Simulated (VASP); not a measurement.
A cell of GaN (wurtzite) near equilibrium:

```xyz
4
Lattice="1.6096 -2.7879 0.0000 1.6096 2.7879 0.0000 0.0000 0.0000 5.2396" Properties=species:S:1:pos:R:3 pbc="T T T"
Ga     1.6096    -0.9293     2.6200
Ga     1.6096     0.9293     0.0002
N      1.6096    -0.9293     4.5949
N      1.6096     0.9293     1.9751
```

The numbers are results of PBE GGA, VASP's PBE PAW potentials (set 64) (plane waves; VASP 6.6.1), not measurements.

```
run               ΔE (meV/atom)    σxx    σyy   σzz  largest shear component, with its sign (GPa)
----------------  -------------  -----  -----  ----  --------------------------------------------
as it is                    0.0  -0.08  -0.08  0.17                                          0.00
after one change            2.1   0.00   0.00  0.17                                          2.84
```
Stress is in GPa, positive when the cell is compressed.

Problem. Which change was made?
(A) uniaxial strain of -4.0 % along y
(B) uniaxial strain of +4.0 % along y
(C) uniaxial strain of +3.0 % along x with the ions relaxed
(D) shear strain γ_xy = -2.0 %

Solution. D, shear strain γ_xy = -2.0 %

The compound is GaN in the wurtzite structure.
